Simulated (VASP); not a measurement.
Elastic constants (GPa) of a crystal from PBEsol GGA, VASP's PBE PAW potentials (set 64) in VASP:

```json
[
 {"": "xx", "xx": "123.7", "yy": "18.4", "zz": "18.4", "yz": "0.0", "xz": "0.0", "xy": "0.0"},
 {"": "yy", "xx": "18.4", "yy": "123.7", "zz": "18.4", "yz": "0.0", "xz": "0.0", "xy": "0.0"},
 {"": "zz", "xx": "18.4", "yy": "18.4", "zz": "123.7", "yz": "0.0", "xz": "0.0", "xy": "0.0"},
 {"": "yz", "xx": "0.0", "yy": "0.0", "zz": "0.0", "yz": "26.3", "xz": "0.0", "xy": "0.0"},
 {"": "xz", "xx": "0.0", "yy": "0.0", "zz": "0.0", "yz": "0.0", "xz": "26.3", "xy": "0.0"},
 {"": "xy", "xx": "0.0", "yy": "0.0", "zz": "0.0", "yz": "0.0", "xz": "0.0", "xy": "26.3"}
]
```

### Question
Work out the Voigt, Reuss and Hill moduli, Young's modulus and Poisson's ratio.

### Answer
All eigenvalues are positive (smallest 26.3 GPa), so the crystal is stable. K_V = (C11+C22+C33+2(C12+C13+C23))/9 = (371.1 + 2×55.2)/9 = 53.5 GPa; G_V = (371.1 − 55.2 + 3×78.9)/15 = 36.8 GPa. From the compliances, K_R = 53.5 GPa and G_R = 32.9 GPa. Hill: K = 53.5 GPa, G = 34.9 GPa, E = 9KG/(3K+G) = 85.9 GPa, ν = (3K−2G)/(2(3K+G)) = 0.232. K/G = 1.53, below Pugh's 1.75; universal anisotropy A^U = 0.60.

### Question
With a density of 3.72 g/cm³, what are the mean sound speeds?

### Answer
v_l = √((K+4G/3)/ρ) = 5.18 km/s and v_t = √(G/ρ) = 3.06 km/s. The crystal is SrS (rock salt), cubic.

The compound is SrS in the rock salt structure. It was relaxed first.
